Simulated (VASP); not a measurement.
KZnF3 (cubic perovskite): the cohesive energy from VASP (plane waves, PAW) at several levels of theory. Atoms are spin-polarised in a large box without symmetry, with the spin fixed by Hund's rule, and may not be in the lowest state of each functional; no zero-point energy is added.

```csv
level,cohesive energy (eV/atom)
LDA,4.36
PBE,3.61
PBEsol,3.86
SCAN,3.78
```

The cell of the LDA run:

```
KZnF3
1.0
    3.98578     0.00000     0.00000
    0.00000     3.98578     0.00000
    0.00000     0.00000     3.98578
K Zn F
1 1 3
Direct
  0.00000   0.00000   0.00000
  0.50000   0.50000   0.50000
  0.50000   0.00000   0.50000
  0.00000   0.50000   0.50000
  0.50000   0.50000   0.00000
```

Only levels that ran to the end are used. Left out are those held back, those with too coarse a band path, GW runs whose mesh misses a band edge, hybrids' fits of cells that aren't cubic and levels without matching references; a question may draw on a part of the rest.
